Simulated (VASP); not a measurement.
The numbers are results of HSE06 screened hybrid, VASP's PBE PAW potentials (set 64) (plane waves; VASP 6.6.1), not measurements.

VASP ran on this input.

**INCAR**
```
AEXX = 0.25
ALGO = Normal
EDIFF = 1E-5
ENCUT = 400
GGA = PE
HFSCREEN = 0.2
ISIF = 0
ISMEAR = 0
ISPIN = 2
ISYM = 0
LASPH = .TRUE.
LCHARG = .FALSE.
LHFCALC = .TRUE.
LORBIT = 10
LREAL = Auto
LWAVE = .FALSE.
MAGMOM = 65*0.0154
NELECT = 261.0
NELM = 50
NELMIN = 4
NUPDOWN = 1
PREC = Normal
PRECFOCK = Fast
SIGMA = 0.05
SYSTEM = CSi64
```

**KPOINTS**
```
Automatic mesh
0
Gamma
1 1 1
0 0 0
```

**POSCAR**
```
CSi64
1
   10.9370747000     0.0000000000     0.0000000000
    0.0000000000    10.9370747000     0.0000000000
    0.0000000000     0.0000000000    10.9370747000
Si C
64 1
Direct
  0.5010592756   0.9983001386   0.9970777826
  0.6279342117   0.1212505223   0.1209792994
  0.7506624573   0.2492616175   0.9979144315
  0.8742671764   0.3751263248   0.1186850200
  0.7508725679   0.9990237580   0.2499968483
  0.8759578647   0.1252541296   0.3733606110
  0.9997317674   0.9995641293   0.9969506822
  0.1240670306   0.1241544676   0.1218482820
  0.2512055055   0.2508060711   0.0013418170
  0.3755977477   0.3749931714   0.1267674229
  0.4989771369   0.4986437688   0.0006407351
  0.6257054769   0.6258241313   0.1214813381
  0.7512193991   0.7505656147   0.9963998668
  0.8756322980   0.8749136663   0.1237478544
  0.2494609504   0.9961880056   0.2434405342
  0.3760980753   0.1190694579   0.3651314820
  0.5033358025   0.2460004703   0.2448099699
  0.6304469539   0.3724045893   0.3649595338
  0.7529267562   0.5002024029   0.2439051231
  0.8744534826   0.6239902843   0.3737739874
  0.4988060474   0.9998236904   0.4976163617
  0.6242162981   0.1254657471   0.6210217843
  0.7502513244   0.2512334979   0.4976206668
  0.8751081801   0.3754150785   0.6244089662
  0.7495351976   0.0003827691   0.7461671245
  0.8752649785   0.1246685120   0.8716724806
  0.9987911965   0.5007179146   0.9978616278
  0.1228381744   0.6268641691   0.1216557839
  0.2494561257   0.7511762941   0.9986500689
  0.3750434952   0.8753207472   0.1189411659
  0.9954834477   0.2495529944   0.2427569588
  0.1189487675   0.3753991707   0.3648541012
  0.2469938258   0.5027153713   0.2460501847
  0.3741424606   0.6299287620   0.3650713291
  0.5003145681   0.7537478544   0.2436006247
  0.6245946220   0.8742571291   0.3736604204
  0.0052353126   0.0042272770   0.4986705907
  0.1351856259   0.1348700494   0.6207752544
  0.2570312980   0.2572028355   0.4758674579
  0.3872847892   0.3904374176   0.6708501041
  0.4889443635   0.4883632124   0.4740759497
  0.6116018204   0.6108517972   0.6204203266
  0.7446611169   0.7443597328   0.4990071038
  0.8746872854   0.8750692658   0.6212064518
  0.2507053069   0.0022460885   0.7485575920
  0.3742328936   0.1221683709   0.8785350077
  0.5065311663   0.2425636429   0.7610452330
  0.6263269239   0.3745966850   0.8785080629
  0.7465532083   0.4979478895   0.7488479837
  0.8749108850   0.6246348671   0.8708265830
  0.9998007766   0.7500252765   0.2501859258
  0.1265339757   0.8747640973   0.3738094082
  0.0002576833   0.4984393257   0.4975568499
  0.1252867024   0.6243562066   0.6209111337
  0.2525156687   0.7492293538   0.4980863462
  0.3754820121   0.8750052152   0.6248505262
  0.0023172430   0.2506917811   0.7480799410
  0.1219122029   0.3736358676   0.8791525517
  0.2409208700   0.5085667441   0.7633388412
  0.3749872422   0.6270846303   0.8796031603
  0.4981633862   0.7458202210   0.7483142567
  0.6251218602   0.8738475784   0.8702674015
  0.9999907353   0.7497868083   0.7460321265
  0.1246961194   0.8748838308   0.8719118006
  0.3677038800   0.3780945082   0.5116067582
```

POTCAR, in this order: Si C (PBE.64 set). Program: vasp_gam. Read from the step before: WAVECAR.

The run wrote:

File OUTCAR:
```
 ion  position               nearest neighbor table
   1  0.501  0.998  0.997-  46 2.33  30 2.34   2 2.36  62 2.37
   2  0.628  0.121  0.121-  17 2.36   1 2.36   3 2.36   5 2.36
   3  0.751  0.249  0.998-  48 2.33   4 2.34   2 2.36  26 2.37
   4  0.874  0.375  0.119-   3 2.34  31 2.34  27 2.34  19 2.35
   5  0.751  0.999  0.250-   2 2.36   6 2.37  36 2.37  14 2.37
   6  0.876  0.125  0.373-  31 2.37   5 2.37  37 2.37  23 2.37
   7  1.000  1.000  0.997-   8 2.36  64 2.37  26 2.37  14 2.37
   8  0.124  0.124  0.122-   7 2.36   9 2.36  31 2.37  15 2.37
   9  0.251  0.251  0.001-  10 2.36   8 2.36  58 2.36  46 2.37
  10  0.376  0.375  0.127-  11 2.36   9 2.36  17 2.37  33 2.37
  11  0.499  0.499  0.001-  10 2.36  60 2.36  48 2.36  12 2.37
  12  0.626  0.626  0.121-  11 2.37  19 2.37  13 2.37  35 2.37
  13  0.751  0.751  0.996-  50 2.37  12 2.37  62 2.37  14 2.38
  14  0.876  0.875  0.124-   5 2.37  51 2.37   7 2.37  13 2.38
  15  0.249  0.996  0.243-  30 2.34  16 2.34  52 2.37   8 2.37
  16  0.376  0.119  0.365-  39 2.33  15 2.34  17 2.37  21 2.37
  17  0.503  0.246  0.245-   2 2.36  18 2.36  16 2.37  10 2.37
  18  0.630  0.372  0.365-  41 2.33  19 2.35  17 2.36  23 2.36
  19  0.753  0.500  0.244-  18 2.35   4 2.35  12 2.37  20 2.37
  20  0.874  0.624  0.374-  51 2.37  53 2.37  19 2.37  43 2.37
  21  0.499  1.000  0.498-  22 2.36  16 2.37  36 2.37  56 2.37
  22  0.624  0.125  0.621-  21 2.36  23 2.37  25 2.37  47 2.38
  23  0.750  0.251  0.498-  18 2.36  22 2.37  24 2.37   6 2.37
  24  0.875  0.375  0.624-  53 2.37  49 2.37  57 2.37  23 2.37
  25  0.750  0.000  0.746-  62 2.37  44 2.37  26 2.37  22 2.37
  26  0.875  0.125  0.872-   7 2.37   3 2.37  25 2.37  57 2.38
  27  0.999  0.501  0.998-  58 2.33   4 2.34  28 2.36  50 2.37
  28  0.123  0.627  0.122-  33 2.35  29 2.36  27 2.36  51 2.37
  29  0.249  0.751  0.999-  60 2.33  30 2.34  28 2.36  64 2.37
  30  0.375  0.875  0.119-  29 2.34   1 2.34  15 2.34  35 2.35
  31  0.995  0.250  0.243-   4 2.34  32 2.35   6 2.37   8 2.37
  32  0.119  0.375  0.365-  39 2.33  31 2.35  33 2.36  53 2.37
  33  0.247  0.503  0.246-  28 2.35  34 2.36  32 2.36  10 2.37
  34  0.374  0.630  0.365-  41 2.32  35 2.35  33 2.36  55 2.36
  35  0.500  0.754  0.244-  34 2.35  30 2.35  36 2.37  12 2.37
  36  0.625  0.874  0.374-   5 2.37  35 2.37  21 2.37  43 2.37
  37  0.005  0.004  0.499-   6 2.37  52 2.37  44 2.41  38 2.42
  38  0.135  0.135  0.621-  45 2.38  57 2.38  37 2.42  39 2.47
  39  0.257  0.257  0.476-  65 1.83  32 2.33  16 2.33  38 2.47  40 2.95
...
```

### OSZICAR
```
       N       E                     dE             d eps       ncg     rms          rms(c)
DAV:   1    -0.398386063956E+03   -0.39839E+03   -0.12778E+01   656   0.806E+00    0.195E+01
DAV:   2    -0.398494675388E+03   -0.10861E+00   -0.35454E-01   704   0.127E+00    0.127E+01
DAV:   3    -0.398481745788E+03    0.12930E-01   -0.29437E-02   744   0.361E-01    0.761E+00
DAV:   4    -0.398476921211E+03    0.48246E-02   -0.11146E-02   728   0.183E-01    0.442E+00
DAV:   5    -0.398474420893E+03    0.25003E-02   -0.92535E-04   800   0.725E-02    0.256E+00
DAV:   6    -0.398473657706E+03    0.76319E-03   -0.12301E-03   712   0.592E-02    0.145E+00
DAV:   7    -0.398473411465E+03    0.24624E-03   -0.15002E-04   704   0.270E-02    0.837E-01
DAV:   8    -0.398473322354E+03    0.89111E-04   -0.76547E-05   752   0.185E-02    0.476E-01
DAV:   9    -0.398473305751E+03    0.16603E-04   -0.49398E-05   656   0.117E-02    0.265E-01
DAV:  10    -0.398473300349E+03    0.54018E-05   -0.45721E-06   392   0.564E-03
   1 F= -.39847330E+03 E0= -.39847330E+03  d E =-.718916E-12  mag=     1.0000
```

**OUTCAR**
```
------------------------ aborting loop because EDIFF is reached ----------------------------------------
  volume of cell :     1308.29
      direct lattice vectors                 reciprocal lattice vectors
    10.937074700  0.000000000  0.000000000     0.091432127  0.000000000  0.000000000
     0.000000000 10.937074700  0.000000000     0.000000000  0.091432127  0.000000000
     0.000000000  0.000000000 10.937074700     0.000000000  0.000000000  0.091432127
 POSITION                                       TOTAL-FORCE (eV/Angst)
 -----------------------------------------------------------------------------------
      5.48012     10.91848     10.90511         0.020823     -0.108139     -0.003968
      6.86776      1.32613      1.32316        -0.070482      0.099140      0.058341
      8.21005      2.72619     10.91426         0.140632     -0.052578      0.005193
      9.56193      4.10278      1.29807        -0.001877      0.007863      0.137935
      8.21235     10.92640      2.73423         0.004972     -0.047227     -0.008954
      9.58042      1.36991      4.08347        -0.017273      0.031431     -0.000350
     10.93414     10.93231     10.90372        -0.006035     -0.011189     -0.021641
      1.35693      1.35789      1.33266        -0.002197     -0.000529      0.048631
      2.74745      2.74308      0.01468        -0.053637     -0.055741     -0.019743
      4.10794      4.10133      1.38646        -0.036210      0.012399     -0.057980
      5.45735      5.45370      0.00701         0.059850      0.068278     -0.009104
      6.84339      6.84469      1.32865         0.012675      0.015993      0.051237
      8.21614      8.20899     10.89770        -0.034196     -0.033051      0.014476
      9.57686      9.56900      1.35344        -0.009424     -0.014819      0.022320
      2.72837     10.89538      2.66253         0.048471      0.045545      0.047521
      4.11341      1.30227      3.99347        -0.012404     -0.001701     -0.011171
      5.50502      2.69053      2.67750        -0.048121     -0.015474      0.031462
      6.89525      4.07302      3.99159         0.004144      0.044998     -0.049012
      8.23482      5.47075      2.66761        -0.016458     -0.027736      0.011662
      9.56396      6.82463      4.08799        -0.027894     -0.001714     -0.029428
      5.45548     10.93515      5.44247        -0.020425     -0.028731     -0.024560
      6.82710      1.37223      6.79216        -0.059643      0.072275      0.060656
      8.20555      2.74776      5.44251         0.042734     -0.019046      0.000314
      9.57112      4.10594      6.82921        -0.005722     -0.026365     -0.008494
      8.19772      0.00419      8.16089         0.021765     -0.030546     -0.042573
      9.57284      1.36351      9.53355         0.044114      0.007346     -0.063148
     10.92385      5.47639     10.91369        -0.102364     -0.000914      0.014725
      1.34349      6.85606      1.33056         0.033273     -0.021407      0.044667
      2.72832      8.21567     10.92231        -0.044243      0.120012      0.012111
      4.10188      9.57345      1.30087         0.011033      0.024811      0.135792
     10.88768      2.72938      2.65505         0.059759      0.052567      0.051803
      1.30095      4.10577      3.99044        -0.000813     -0.004499     -0.013724
      2.70139      5.49824      2.69107         0.026064     -0.095247      0.000512
      4.09202      6.88958      3.99281         0.019501      0.035986     -0.054821
      5.47198      8.24380      2.66428        -0.023925     -0.037515      0.003322
      6.83124      9.56182      4.08675        -0.010295     -0.021033     -0.027616
      0.05726      0.04623      5.45400        -0.016129     -0.007635      0.009338
      1.47854      1.47508      6.78947         0.014337      0.010859     -0.068610
      2.81117      2.81305      5.20460         0.344905      0.370022     -0.088542
      4.23576      4.27024      7.33714         0.051746      0.054813      0.464261
      5.34762      5.34126      5.18500        -0.262651     -0.253029     -0.070647
      6.68913      6.68093      6.78558        -0.034684     -0.025847     -0.014294
      8.14441      8.14112      5.45768         0.010101     -0.000135      0.022183
      9.56652      9.57070      6.79418         0.018401      0.005487     -0.035115
      2.74198      0.02457      8.18703         0.015731     -0.040416     -0.045830
      4.09301      1.33616      9.60860         0.079556      0.012535     -0.050874
      5.53997      2.65294      8.32361        -0.041268      0.041057      0.070841
      6.85018      4.09699      9.60831         0.034125     -0.104100     -0.033957
      8.16511      5.44609      8.19021        -0.033668     -0.002856     -0.105895
      9.56897      6.83168      9.52430        -0.080475      0.013016     -0.049962
     10.93490      8.20308      2.73630        -0.029720      0.000510     -0.030541
      1.38391      9.56736      4.08838         0.000109      0.005968     -0.010274
      0.00282      5.45147      5.44182        -0.019491     -0.035944     -0.024952
      1.37027      6.82863      6.79095         0.081426     -0.059359      0.091102
      2.76178      8.19438      5.44761        -0.021323      0.039498     -0.017982
      4.10667      9.57000      6.83404        -0.010320      0.009977     -0.023775
      0.02534      2.74183      8.18181        -0.024026      0.012213     -0.034553
      1.33336      4.08648      9.61536         0.019285      0.088647     -0.063510
      2.63497      5.56223      8.34869         0.058116     -0.077500      0.084642
      4.10126      6.85847      9.62029        -0.110950      0.021377     -0.052889
      5.44845      8.15709      8.18437         0.001568     -0.017774     -0.077085
      6.83700      9.55734      9.51818        -0.006240     -0.049918     -0.023334
     10.93697      8.20047      8.15941        -0.011176      0.016982     -0.045569
      1.36381      9.56867      9.53616        -0.004101      0.063243     -0.080286
      4.02160      4.13525      5.59548         0.030643     -0.075134     -0.000288
 -----------------------------------------------------------------------------------
    total drift:                                0.023244      0.016241     -0.001182
  FREE ENERGIE OF THE ION-ELECTRON SYSTEM (eV)
  ---------------------------------------------------
  free  energy   TOTEN  =      -398.4733003488 eV

  energy  without entropy=     -398.4733003488  energy(sigma->0) =     -398.47330035

  exchange ACFDT corr.  =         0.00000000  see jH, gK, PRB 81, 115126

 total charge

# of ion       s       p       d       tot
------------------------------------------
    1        0.752   0.977   0.000   1.729
    2        0.749   0.972   0.000   1.722
    3        0.755   0.978   0.000   1.733
    4        0.752   0.984   0.000   1.736
    5        0.748   0.968   0.000   1.716
    6        0.749   0.964   0.000   1.713
    7        0.749   0.968   0.000   1.716
    8        0.748   0.968   0.000   1.716
    9        0.751   0.969   0.000   1.719
   10        0.747   0.970   0.000   1.717
   11        0.749   0.971   0.000   1.720
   12        0.748   0.964   0.000   1.712
   13        0.749   0.964   0.000   1.713
   14        0.748   0.965   0.000   1.714
   15        0.754   0.974   0.000   1.728
   16        0.755   0.975   0.000   1.731
   17        0.751   0.967   0.000   1.719
   18        0.756   0.978   0.000   1.734
   19        0.754   0.972   0.000   1.726
   20        0.749   0.964   0.000   1.713
   21        0.748   0.964   0.000   1.713
   22        0.748   0.961   0.000   1.709
   23        0.749   0.964   0.000   1.713
...
```
(Selected blocks of OUTCAR.)

OUTCAR:
```
 val. band max:        5.7424399628   @ k =   0.0000   0.0000   0.0000

 cond. band min:       6.4587927841   @ k =   0.0000   0.0000   0.0000


 Fermi energy:         5.9886679092

 spin component 1

 k-point     1 :       0.0000    0.0000    0.0000
  band No.  band energies     occupation
      1      -8.8912      1.00000
      2      -7.7250      1.00000
      3      -6.7629      1.00000
      4      -6.7160      1.00000
      5      -6.7075      1.00000
      6      -6.6638      1.00000
      7      -6.6578      1.00000
      8      -6.3346      1.00000
      9      -5.7682      1.00000
     10      -5.7135      1.00000
     11      -5.6965      1.00000
     12      -5.6627      1.00000
     13      -5.6554      1.00000
     14      -5.6441      1.00000
     15      -5.6408      1.00000
     16      -5.6165      1.00000
     17      -5.6043      1.00000
     18      -5.6020      1.00000
     19      -5.5582      1.00000
     20      -5.3876      1.00000
     21      -5.3671      1.00000
     22      -5.3284      1.00000
     23      -5.2974      1.00000
     24      -4.2137      1.00000
     25      -3.6080      1.00000
     26      -3.4494      1.00000
     27      -3.3393      1.00000
     28      -3.3207      1.00000
     29      -3.3027      1.00000
     30      -3.2785      1.00000
     31      -3.2518      1.00000
     32      -3.2314      1.00000
     33      -3.1936      1.00000
     34      -3.1751      1.00000
     35      -3.1567      1.00000
     36      -3.1461      1.00000
     37      -3.1271      1.00000
     38      -3.1251      1.00000
     39      -3.1193      1.00000
     40      -3.1188      1.00000
     41      -3.0857      1.00000
     42      -2.5823      1.00000
     43      -2.4102      1.00000
     44      -2.3538      1.00000
     45      -2.3153      1.00000
     46      -1.4397      1.00000
     47      -1.1110      1.00000
     48      -1.0041      1.00000
     49      -0.7906      1.00000
...
```

This is a single-point run with the atoms held fixed: the electronic loop converged, but the geometry is not relaxed at this level, and forces of up to 0.51 eV/Å remain.  The cell is charged, with a uniform compensating background. The supercell is sampled at Γ alone, which is coarse: total energies, pressure and levels can be off, energies of defects by several tenths of an eV.

The cell is a supercell with a defect, built from Si (diamond): C_i, charge -1. The cell's shape comes from a PBE relaxation.
